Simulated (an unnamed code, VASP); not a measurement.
# CdP in VASP and in the unnamed code

Contents of INCAR:

```
  ALGO = Fast
  EDIFF = 1E-6
  ENCUT = 520
  GGA = PE
  ISIF = 2
  ISMEAR = 1
  LASPH = T
  LCHARG = F
  LREAL = F
  LWAVE = F
  NBANDS = 16
  NELM = 100
  PREC = Accurate
  SIGMA = 0.0147
```

KPOINTS

```
k-points
0
Gamma
  8 8 8
```

The input POSCAR:

```
CdP
1.0
    0.0000000000      2.7469620000      2.7469620000
    2.7469620000      0.0000000000      2.7469620000
    2.7469620000      2.7469620000      0.0000000000
Cd P
1 1
Direct
    0.0000000000      0.0000000000      0.0000000000
    0.5000000000      0.5000000000      0.5000000000
```

Input for the unnamed code:

```yaml
crystal:
  lattice:
    - [0.0, 2.746962, 2.746962]
    - [2.746962, 0.0, 2.746962]
    - [2.746962, 2.746962, 0.0]
  atoms:
    - { symbol: Cd, position: [0.0, 0.0, 0.0] }
    - { symbol: P, position: [0.5, 0.5, 0.5] }
  symmetry: { tolerance: 0.0003 }
kpoints:
  mp_grid: { grid: [8, 8, 8], shift: [0, 0, 0] }
  band_path:
    path:
      - [0.0, 0.0, 0.0]
      - [0.5, 0.0, 0.5]
      - [0.625, 0.25, 0.625]
      - [0.375, 0.375, 0.75]
      - [0.0, 0.0, 0.0]
      - [0.5, 0.5, 0.5]
      - [0.5, 0.25, 0.75]
      - [0.5, 0.0, 0.5]
    npoints: 8
magnetization:
  spin_polarized: false
scf:
  occupations: { method: methfessel_paxton, width: 0.0147 }
  lower_state_search: "off"
  max_iter: 200
hamiltonian:
  pseudopotentials: { kind: paw }
  xc: pbe
basis:
  ecutwfc: 420
  fft_grid_basis: typed
output:
  forces: true
  stress: true
  eigenvalues: true
  bader: true
  populations: true
  elf: true
  write_potential: true
  volumetric_format: npy
  dos:
    e_range: [-12, 8]
    de: 0.05
    projected: { site_lists: { Cd: [Cd], P: [P] } }
checkpoint:
  read: saved_state
```

Alike in both runs: task single point; functional PBE; k mesh 8 × 8 × 8; occupations methfessel-paxton of order 1, width 0.0147 eV; no spin polarisation.

|  | VASP | unnamed code |
| --- | --- | --- |
| version | VASP 6.6.1 | unnamed code |
| potentials or method | VASP PAW PBE potentials, release 64 (Cd, P) | PAW plane waves |
| plane-wave cutoff (eV) | 520 | 420 |
| valence electrons in the cell | 17 | 25 |

The unnamed code gave:

| Quantity | Value |
| --- | --- |
| pressure (GPa) | -1.0 |

**Question.** Which values does VASP return?

**Answer.** Pressure (GPa): -0.6.

With one functional, cell and mesh, what is left measures potentials, basis and numerics. The two sets of potentials don't hold the same shells in valence.
